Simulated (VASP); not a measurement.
Method: rev-vdW-DF2, VASP's PBE PAW potentials (set 64) (plane waves; VASP).

VASP input:

**POSCAR**
```
ZnF2
1
    4.7449911061     0.0000000000     0.0000000000
    0.0000000000     4.7449911061     0.0000000000
    0.0000000000     0.0000000000     3.1678250656
Zn F
2 4
Direct
  0.0000000000   0.0000000000   0.0000000000
  0.5000000000   0.5000000000   0.5000000000
  0.3030216858   0.3030216858   0.0000000000
  0.8030216858   0.1969783142   0.5000000000
  0.1969783142   0.8030216858   0.5000000000
  0.6969783142   0.6969783142   0.0000000000
```

INCAR:
```
SYSTEM = ZnF2
PREC = Accurate; ENCUT = 520; LREAL = .FALSE.
LASPH = .TRUE.
EDIFF = 1E-6; NELM = 100; ALGO = Normal
LMAXMIX = 4
ISMEAR = 0; SIGMA = 0.05
GGA = MK; LUSE_VDW = .TRUE.; AGGAC = 0.0
PARAM1 = 0.1234568; PARAM2 = 0.7114; ZAB_VDW = -1.8867
IBRION = 2; NSW = 60; ISIF = 3
EDIFFG = -0.02
LWAVE = .FALSE.; LCHARG = .FALSE.
```

### KPOINTS
```
Automatic mesh
0
Gamma
4 4 6
0 0 0
```

POTCAR, in this order: Zn F (PBE.64 set). Program: vasp_std.

Output of the run:

**OSZICAR**
```
       N       E                     dE             d eps       ncg     rms          rms(c)
DAV:   1     0.619643765478E+03    0.61964E+03   -0.27725E+04  1496   0.228E+03
DAV:   2     0.543119892770E+02   -0.56533E+03   -0.54132E+03  1636   0.541E+02
DAV:   3    -0.126763314091E+02   -0.66988E+02   -0.66593E+02  1719   0.196E+02
DAV:   4    -0.141742119050E+02   -0.14979E+01   -0.14958E+01  1670   0.317E+01
DAV:   5    -0.141882678656E+02   -0.14056E-01   -0.14055E-01  1733   0.299E+00    0.141E+01
DAV:   6    -0.113491059792E+02    0.28392E+01   -0.86691E+00  2355   0.482E+01    0.852E+00
DAV:   7    -0.114682092634E+02   -0.11910E+00   -0.22823E+00  1502   0.108E+01    0.534E+00
DAV:   8    -0.114924945339E+02   -0.24285E-01   -0.77699E-01  2344   0.181E+01    0.198E+00
DAV:   9    -0.114214015689E+02    0.71093E-01   -0.28194E-01  2520   0.161E+01    0.200E-01
DAV:  10    -0.114269182032E+02   -0.55166E-02   -0.55626E-02  1742   0.214E+00    0.243E-01
DAV:  11    -0.114261597075E+02    0.75850E-03   -0.38744E-03  2262   0.139E+00    0.678E-02
DAV:  12    -0.114262649304E+02   -0.10522E-03   -0.11917E-03  1586   0.246E-01    0.275E-02
DAV:  13    -0.114262491861E+02    0.15744E-04   -0.51437E-05  2038   0.135E-01    0.623E-03
DAV:  14    -0.114262495509E+02   -0.36488E-06   -0.65130E-06  1633   0.904E-02
   1 F= -.11426250E+02 E0= -.11426250E+02  d E =-.114262E+02
```

OUTCAR:
```
------------------------ aborting loop because EDIFF is reached ----------------------------------------
  FORCE on cell =-STRESS in cart. coord.  units (eV):
  Direction    XX          YY          ZZ          XY          YZ          ZX
  --------------------------------------------------------------------------------------
  Total       -0.0046726     -0.0046726      0.0479726      0.0000000      0.0000000      0.0000000
  in kB       -0.1049637     -0.1049637      1.0776345      0.0000000      0.0000000      0.0000000
  external PRESSURE =       0.2892357 kB  Pullay stress =       0.0000000 kB
  volume of cell :       71.32
      direct lattice vectors                 reciprocal lattice vectors
     4.744991106  0.000000000  0.000000000     0.210748551  0.000000000  0.000000000
     0.000000000  4.744991106  0.000000000     0.000000000  0.210748551  0.000000000
     0.000000000  0.000000000  3.167825066     0.000000000  0.000000000  0.315673997
 POSITION                                       TOTAL-FORCE (eV/Angst)
 -----------------------------------------------------------------------------------
      0.00000      0.00000      0.00000         0.000000     -0.000000     -0.000000
      2.37250      2.37250      1.58391         0.000000     -0.000000     -0.000000
      1.43784      1.43784      0.00000         0.011753      0.011753      0.000000
      3.81033      0.93466      1.58391         0.011753     -0.011753     -0.000000
      0.93466      3.81033      1.58391        -0.011753      0.011753     -0.000000
      3.30716      3.30716      0.00000        -0.011753     -0.011753     -0.000000
 -----------------------------------------------------------------------------------
    total drift:                                0.000000      0.000000      0.000000
  FREE ENERGIE OF THE ION-ELECTRON SYSTEM (eV)
  ---------------------------------------------------
  free  energy   TOTEN  =       -11.4262495509 eV

  energy  without entropy=      -11.4262495509  energy(sigma->0) =      -11.42624955

 reached required accuracy - stopping structural energy minimisation
```
(Selected blocks of OUTCAR.)

**OUTCAR**
```
 val. band max:       -1.6337835331   @ k =   0.0000   0.0000   0.0000

 cond. band min:       1.7899060066   @ k =   0.0000   0.0000   0.0000


 Fermi energy:        -1.3656741645

 k-point     1 :       0.0000    0.0000    0.0000
  band No.  band energies     occupation
      1     -23.1200      2.00000
      2     -22.3836      2.00000
      3     -22.3836      2.00000
      4     -22.3452      2.00000
      5      -7.5979      2.00000
      6      -6.7867      2.00000
      7      -6.0472      2.00000
      8      -6.0472      2.00000
      9      -5.9776      2.00000
     10      -4.8020      2.00000
     11      -4.8020      2.00000
     12      -4.6843      2.00000
     13      -4.6754      2.00000
     14      -4.6130      2.00000
     15      -4.5741      2.00000
     16      -4.5741      2.00000
     17      -4.5224      2.00000
     18      -4.1261      2.00000
     19      -3.5121      2.00000
     20      -3.2101      2.00000
     21      -3.0077      2.00000
     22      -3.0077      2.00000
     23      -2.6648      2.00000
     24      -1.9631      2.00000
     25      -1.9631      2.00000
     26      -1.6338      2.00000
     27       1.7899      0.00000
     28       7.4801      0.00000
     29       7.9615      0.00000
     30       7.9615      0.00000
     31      11.6637      0.00000

 k-point     2 :       0.2500    0.0000    0.0000
  band No.  band energies     occupation
      1     -23.0300      2.00000
      2     -22.5429      2.00000
      3     -22.3645      2.00000
      4     -22.3045      2.00000
      5      -7.3126      2.00000
      6      -6.6915      2.00000
      7      -6.0340      2.00000
      8      -6.0259      2.00000
      9      -5.8124      2.00000
     10      -5.3634      2.00000
     11      -5.3599      2.00000
     12      -4.9060      2.00000
     13      -4.7797      2.00000
     14      -4.7061      2.00000
     15      -4.4006      2.00000
     16      -4.3344      2.00000
     17      -4.1736      2.00000
...
```

The compound is ZnF2 in the rutile structure. It was relaxed first. The start is the result of an earlier pass.
